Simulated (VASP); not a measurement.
# LiAuF3 (Pm-3m) in VASP: a series of runs

Runs on LiAuF3. Level: PBEsol. Tasks: single point.

Program: VASP 6.6.1. These are calculated values, not measurements. Logs are shortened: lines on timing, memory, paths and dates and some standing lists are left out, and cuts for length are marked.

### 1 The structure

The structure is cubic, space group Pm-3m (No. 221). The conventional cell has a = 4.350 Å, b = 4.350 Å, c = 4.350 Å, α = 90.00°, β = 90.00°, γ = 90.00°. Li (site symmetry m-3m) is surrounded by 12 F at 3.08 Å. Au (site symmetry m-3m) is surrounded by 6 F at 2.17 Å. F (site symmetry 4/mmm) has 2 Au at 2.17 Å as nearest neighbours.

The cell was built by a generator and needn't be a form met in nature.

### 2 Single point, PBEsol

INCAR

```
SYSTEM = LiAuF3
  PREC = Accurate
  ENCUT = 520
  EDIFF = 1E-7
  ISMEAR = 0
  SIGMA = 0.05
  LREAL = .FALSE.
  LASPH = .TRUE.
  NELM = 100
  ALGO = Normal
  ISIF = 2
  LWAVE = .FALSE.
  LCHARG = .FALSE.
  GGA = PS
  NBANDS = 26
```

KPOINTS

```
regular mesh
0
G
  5 5 5
  0 0 0
```

POSCAR

```
LiAuF3
1.0
    4.3495139520      0.0000000000      0.0000000000
    0.0000000000      4.3495139520      0.0000000000
    0.0000000000      0.0000000000      4.3495139520
Li Au F
1 1 3
Direct
    0.0000000000      0.0000000000      0.0000000000
    0.5000000000      0.5000000000      0.5000000000
    0.5000000000      0.5000000000      0.0000000000
    0.0000000000      0.5000000000      0.5000000000
    0.5000000000      0.0000000000      0.5000000000
```

Potentials or basis: VASP PAW PBE potentials, release 64 (Li_sv, Au, F).

On the command line:

```sh
> cat potpaw_PBE.64/Li_sv/POTCAR potpaw_PBE.64/Au/POTCAR potpaw_PBE.64/F/POTCAR > POTCAR
> mpirun -np 1 vasp_std > vasp.out
```

OUTCAR:

```text
SYSTEM = LiAuF3
   PREC = Accurate
   ENCUT = 520
   EDIFF = 1E-7
   ISMEAR = 0
   LREAL = .FALSE.
   LASPH = .TRUE.
   NELM = 100
   ISIF = 2
   GGA = PS

 ion  position               nearest neighbor table
   1  0.000  0.000  0.000-
   2  0.500  0.500  0.500-   3 2.17   4 2.17   5 2.17   3 2.17   5 2.17   4 2.17
   3  0.500  0.500  0.000-   2 2.17   2 2.17
   4  0.000  0.500  0.500-   2 2.17   2 2.17
   5  0.500  0.000  0.500-   2 2.17   2 2.17

  LATTYP: Found a simple cubic cell.
 ALAT       =     4.3495139520

  Lattice vectors:

 A1 = (   4.3495139520,   0.0000000000,   0.0000000000)
 A2 = (   0.0000000000,   4.3495139520,   0.0000000000)
 A3 = (   0.0000000000,   0.0000000000,   4.3495139520)

Analysis of symmetry for initial positions (statically):
=====================================================================
 Subroutine PRICEL returns:
 Original cell was already a primitive cell.

 Routine SETGRP: Setting up the symmetry group for a
 simple cubic supercell.

 Subroutine GETGRP returns: Found 48 space group operations
 (whereof 48 operations were pure point group operations)
 out of a pool of 48 trial point group operations.

The static configuration has the point symmetry O_h .

Analysis of symmetry for dynamics (positions and initial velocities):
=====================================================================
 Subroutine PRICEL returns:
 Original cell was already a primitive cell.

 Routine SETGRP: Setting up the symmetry group for a
 simple cubic supercell.

 Subroutine GETGRP returns: Found 48 space group operations
 (whereof 48 operations were pure point group operations)
 out of a pool of 48 trial point group operations.

The dynamic configuration has the point symmetry O_h .

 Subroutine INISYM returns: Found 48 space group operations
 (whereof 48 operations are pure point group operations),
 and found     1 'primitive' translations

----------------------------------------------------------------------------------------

                                     Primitive cell

  volume of cell :      82.2853

  direct lattice vectors                    reciprocal lattice vectors
     4.349513952  0.000000000  0.000000000     0.229910747  0.000000000  0.000000000
     0.000000000  4.349513952  0.000000000     0.000000000  0.229910747  0.000000000
     0.000000000  0.000000000  4.349513952     0.000000000  0.000000000  0.229910747

  length of vectors
     4.349513952  4.349513952  4.349513952     0.229910747  0.229910747  0.229910747

  position of ions in fractional coordinates (direct lattice)
     0.000000000  0.000000000  0.000000000
     0.500000000  0.500000000  0.500000000
     0.500000000  0.500000000  0.000000000
     0.000000000  0.500000000  0.500000000
     0.500000000  0.000000000  0.500000000

  ion indices of the primitive-cell ions
   primitive index   ion index
                 1           1
                 2           2
                 3           3
                 4           4
                 5           5

----------------------------------------------------------------------------------------

 KPOINTS: regular mesh

Automatic generation of k-mesh.
 Grid dimensions read from file:
 generate k-points for:    5    5    5

 Generating k-lattice:

  Cartesian coordinates                     Fractional coordinates (reciprocal lattice)
     0.045982149  0.000000000  0.000000000     0.200000000  0.000000000  0.000000000
     0.000000000  0.045982149  0.000000000     0.000000000  0.200000000  0.000000000
     0.000000000  0.000000000  0.045982149     0.000000000  0.000000000  0.200000000

  Length of vectors
     0.045982149  0.045982149  0.045982149

  Shift w.r.t. Gamma in fractional coordinates (k-lattice)
     0.000000000  0.000000000  0.000000000

 Subroutine IBZKPT returns following result:
 ===========================================

 Found     10 irreducible k-points:

 Following reciprocal coordinates:
            Coordinates               Weight
  0.000000  0.000000  0.000000      1.000000
  0.200000  0.000000  0.000000      6.000000
  0.400000  0.000000  0.000000      6.000000
  0.200000  0.200000  0.000000     12.000000
  0.400000  0.200000  0.000000     24.000000
  0.400000  0.400000  0.000000     12.000000
  0.200000  0.200000  0.200000      8.000000
  0.400000  0.200000  0.200000     24.000000
  0.400000  0.400000  0.200000     24.000000
  0.400000  0.400000  0.400000      8.000000
   k-points           NKPTS =     10   k-points in BZ     NKDIM =     10   number of bands    NBANDS=     26
   number of dos      NEDOS =    301   number of ions     NIONS =      5
   total plane-waves  NPLWV =  32768
   dimension x,y,z NGX =    32 NGY =   32 NGZ =   32
   dimension x,y,z NGXF=    64 NGYF=   64 NGZF=   64
   ions per type =               1   1   3
   NGX,Y,Z   is equivalent  to a cutoff of  12.23, 12.23, 12.23 a.u.
   NGXF,Y,Z  is equivalent  to a cutoff of  24.46, 24.46, 24.46 a.u.
 SYSTEM =  LiAuF3
   PREC   = accura    normal or accurate (medium, high low for compatibility)
   ISTART =      0    job   : 0-new  1-cont  2-samecut
   ICHARG =      2    charge: 1-file 2-atom 10-const
   ISPIN  =      1    spin polarized calculation?
   LNONCOLLINEAR =      F non collinear calculations
   LSORBIT =      F    spin-orbit coupling
   LASPH  =      T    aspherical Exc in radial PAW
   ENCUT  =  520.0 eV  38.22 Ry    6.18 a.u.   8.09  8.09  8.09*2*pi/ulx,y,z
   NELM   =    100;   NELMIN=  2; NELMDL= -5     # of ELM steps
   EDIFF  = 0.1E-06   stopping-criterion for ELM
   LREAL  =      F    real-space projection
   EDIFFG = 0.1E-05   stopping-criterion for IOM
   NSW    =      0    number of steps for IOM
   IBRION =     -1    ionic relax: 0-MD 1-quasi-New 2-CG
   NFREE  =      0    steps in history (QN), initial steepest desc. (CG)
   ISIF   =      2    stress and relaxation
   ISYM   =      2    0-nonsym 1-usesym 2-fastsym
   POTIM  = 0.5000    time-step for ionic-motion
   TEBEG  =    0.0;   TEEND  =   0.0 temperature during run
   PSTRESS=    0.0 pullay stress
   NELECT =      35.0000    total number of electrons
   NUPDOWN=      -1.0000    fix difference up-down
   EMIN   =  10.00;   EMAX   =-10.00  energy-range for DOS
   EFERMI =   0.00;   METHOD = LEGACY
   ISMEAR =     0;   SIGMA  =   0.05  broadening in eV -4-tet -1-fermi 0-gaus
   EFERMI_NEDOS =   21; number of points for ismear=-14 and -15
   IALGO  =     38    algorithm
   IMIX   =      4    mixing-type and parameters
     AMIX     =   0.40;   BMIX     =  1.00
     AMIX_MAG =   1.60;   BMIX_MAG =  1.00
  volume/ion in A,a.u.               =      16.46       111.06
  Fermi-wavevector in a.u.,A,eV,Ry     =   1.231185  2.326603 20.623948  1.515817
  Thomas-Fermi vector in A             =   2.366005
   LORBIT       =      0    0 simple, 1 ext, 2 COOP (PROOUT), +10 PAW based schemes
   GGA     = PS    functional components
   LHFCALC =     F    Hartree Fock is set to
   AEXX    =    0.0000 exact exchange contribution
   IVDW    =     0    specifies the selected vdW correction
   LEPSILON=     F    determine dielectric tensor
   LRPA    =     F    only Hartree local field effects (RPA)
 non-spin polarized calculation
 Gauss-broadening in eV      SIGMA  =   0.05
  energy-cutoff  :      520.00
  volume of cell :       82.29
 maximum number of plane-waves:      2241
   NGX = 17   NGY = 17   NGZ = 17

 number of electron      34.9999970 magnetization

 Free energy of the ion-electron system (eV)
  ---------------------------------------------------
  ext. energy  EPLUGINS =         0.00000000
  ---------------------------------------------------
  free energy    TOTEN  =       -18.15756864 eV

  energy without entropy =      -18.15221902  energy(sigma->0) =      -18.15489383

 E-fermi :   1.3837     XC(G=0):  -8.4053

 val. band max:        1.3781672020   @ k =   0.4000   0.2000   0.2000
 cond. band min:       1.7482026255   @ k =   0.0000   0.0000   0.0000
 fundamental gap:      0.3700354234
 Fermi energy:         1.3837289746

 k-point     1 :       0.0000    0.0000    0.0000
  band No.  band energies     occupation
      1     -46.0163      2.00000
      2     -21.8018      2.00000
      3     -21.4709      2.00000
      4     -21.4709      2.00000
      5      -4.2888      2.00000
      6      -4.2888      2.00000
[... 18 lines left out ...]
     25      10.8492      0.00000
     26      14.9503      0.00000

 k-point     2 :       0.2000    0.0000    0.0000
  band No.  band energies     occupation
      1     -46.0163      2.00000
      2     -21.7629      2.00000
      3     -21.4699      2.00000
      4     -21.4661      2.00000
      5      -4.9847      2.00000
      6      -4.2505      2.00000
[... 18 lines left out ...]
     25      12.5220      0.00000
     26      13.3810      0.00000

 k-point     3 :       0.4000    0.0000    0.0000
  band No.  band energies     occupation
      1     -46.0163      2.00000
      2     -21.7015      2.00000
      3     -21.4683      2.00000
      4     -21.4560      2.00000
      5      -5.8740      2.00000
      6      -4.1493      2.00000
[... 18 lines left out ...]
     25      12.1839      0.00000
     26      12.1839      0.00000

 k-point     4 :       0.2000    0.2000    0.0000
  band No.  band energies     occupation
      1     -46.0163      2.00000
      2     -21.7235      2.00000
      3     -21.4667      2.00000
      4     -21.4637      2.00000
      5      -5.0099      2.00000
      6      -4.9267      2.00000
[... 18 lines left out ...]
     25      12.8208      0.00000
     26      12.8882      0.00000
[... 90 lines left out ...]
      1     -46.0162      2.00000
      2     -21.6188      2.00000
      3     -21.4609      2.00000
      4     -21.4531      2.00000
      5      -5.8842      2.00000
      6      -4.9491      2.00000
[... 18 lines left out ...]
     25      12.5996      0.00000
     26      12.8957      0.00000

 k-point     9 :       0.4000    0.4000    0.2000
  band No.  band energies     occupation
      1     -46.0163      2.00000
      2     -21.5537      2.00000
      3     -21.4527      2.00000
      4     -21.4509      2.00000
      5      -6.0230      2.00000
      6      -5.7215      2.00000
[... 18 lines left out ...]
     25      11.5597      0.00000
     26      12.2362      0.00000

 k-point    10 :       0.4000    0.4000    0.4000
  band No.  band energies     occupation
      1     -46.0162      2.00000
      2     -21.4818      2.00000
      3     -21.4488      2.00000
      4     -21.4488      2.00000
      5      -6.1563      2.00000
      6      -5.7167      2.00000
[... 18 lines left out ...]
     25       9.6758      0.00000
     26      10.6434      0.00000

------------------------ aborting loop because EDIFF is reached ----------------------------------------

  FORCE on cell =-STRESS in cart. coord.  units (eV):
  Direction    XX          YY          ZZ          XY          YZ          ZX
  --------------------------------------------------------------------------------------
  -------------------------------------------------------------------------------------
  Total        0.1986196      0.1986196      0.1986196     -0.0000000      0.0000000      0.0000000
  in kB        3.8673233      3.8673233      3.8673233     -0.0000000      0.0000000      0.0000000
  external PRESSURE =       3.8673233 kB  Pullay stress =       0.0000000 kB

 VOLUME and BASIS-vectors are now :
 -----------------------------------------------------------------------------
  energy-cutoff  :      520.00
  volume of cell :       82.29
      direct lattice vectors                 reciprocal lattice vectors
     4.349513952  0.000000000  0.000000000     0.229910747  0.000000000  0.000000000
     0.000000000  4.349513952  0.000000000     0.000000000  0.229910747  0.000000000
     0.000000000  0.000000000  4.349513952     0.000000000  0.000000000  0.229910747

 POSITION                                       TOTAL-FORCE (eV/Angst)
 -----------------------------------------------------------------------------------
      0.00000      0.00000      0.00000         0.000000      0.000000      0.000000
      2.17476      2.17476      2.17476         0.000000      0.000000      0.000000
      2.17476      2.17476      0.00000         0.000000      0.000000      0.000000
      0.00000      2.17476      2.17476         0.000000      0.000000      0.000000
      2.17476      0.00000      2.17476         0.000000      0.000000      0.000000
 -----------------------------------------------------------------------------------
    total drift:                                0.000000     -0.000000     -0.000000

  FREE ENERGIE OF THE ION-ELECTRON SYSTEM (eV)
  ---------------------------------------------------
  free  energy   TOTEN  =       -18.1575686353 eV

  energy  without entropy=      -18.1522190190  energy(sigma->0) =      -18.15489383
```

Run time: 6.6 s. Hardware: 1 thread of Intel Xeon 6975P-C (Granite Rapids), shared host; peak memory 0.18 GiB.

Results:

- Free energy: -18.1576 eV
- Band gap on the k mesh: none (metal or under the smearing width)

Caveat: the cutoff is under 1.25 times the usual one of these potentials, so pressure, stress and relaxed cells hold a basis-set (Pulay) error; the PAW data sets were made with another functional, which shifts forces and pressure a little; an odd number of electrons without spin polarisation forces a metal; a magnetic or distorted state may lie lower. Spin-orbit coupling is left out, which matters for the levels of Au.

[end of part 1 of 2]
